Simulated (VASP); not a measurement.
Wanted: the native input for a VASP 6.6.1 run.

| Item | Value |
| --- | --- |
| Task | relaxation of the atoms |
| Functional | r2SCAN |
| Potentials or basis | VASP PAW PBE potentials, release 64 (As, S) |
| Cutoff | 520 eV |
| k mesh | 8 × 8 × 5 |
| Occupations | gaussian, width 0.05 eV |
| Spin | no spin polarisation |
| Further INCAR settings | ALGO = Normal; EDIFF = 1e-06; IBRION = 2; EDIFFG = -0.01; NSW = 60 |

The structure of AsS2 lies in POSCAR:

```
AsS2
1.0
    3.6494184500      0.0000000000      0.0000000000
   -1.8247092300      3.1604890900      0.0000000000
    0.0000000000      0.0000000000      5.9135843700
As S
1 2
Direct
    0.0022230000     -0.0010010000     -0.0000730000
    0.3282780000      0.6585700000      0.2457070000
    0.6648720000      0.3295210000      0.7496740000
```

The cell was built by a generator and needn't be a form met in nature.

The cell isn't the ideal one: atoms moved at random, drawn with an rms of 0.02 Å.

One way to write it, as run:

INCAR

```
ALGO     = Normal         # electronic algorithm
EDIFF    = 1E-6           # SCF threshold, eV
EDIFFG   = -0.01          # ionic threshold
ENCUT    = 520            # plane-wave cutoff, eV
IBRION   = 2              # ionic algorithm
ISIF     = 2              # what is computed and relaxed
ISMEAR   = 0              # smearing method
LASPH    = True           # aspherical terms in the spheres
LCHARG   = False          # write CHGCAR
LMIXTAU  = True         
LREAL    = False          # projectors in reciprocal space
LWAVE    = False          # write WAVECAR
METAGGA  = R2SCAN         # meta-GGA
NELM     = 80             # most SCF steps
NSW      = 60             # ionic steps
PREC     = Accurate       # precision mode
SIGMA    = 0.05           # smearing width, eV
```

KPOINTS

```
k-points
0
Gamma
  8 8 5
```

Potentials or basis: VASP PAW PBE potentials, release 64 (As, S).

Launch:

```sh
$ cat potpaw_PBE.64/As/POTCAR potpaw_PBE.64/S/POTCAR > POTCAR
$ mpirun -np 1 vasp_std > vasp.out
```

It gave:

| Item | Value |
| --- | --- |
| Energy gained by relaxing | 15.1 meV/atom |
| Ionic steps | 15 |
| Pressure after relaxing | -5.1 GPa |
| Largest force after relaxing | 0.008 eV/Å |
| Band gap on the k mesh | none (metal or under the smearing width) |

Caveat: the PAW data sets were made with another functional, which shifts forces and pressure a little.

Wall time 22 min on 1 thread of Intel(R) Xeon(R) 6975P-C (Granite Rapids), with other jobs on the host, peak memory 0.3 GiB.
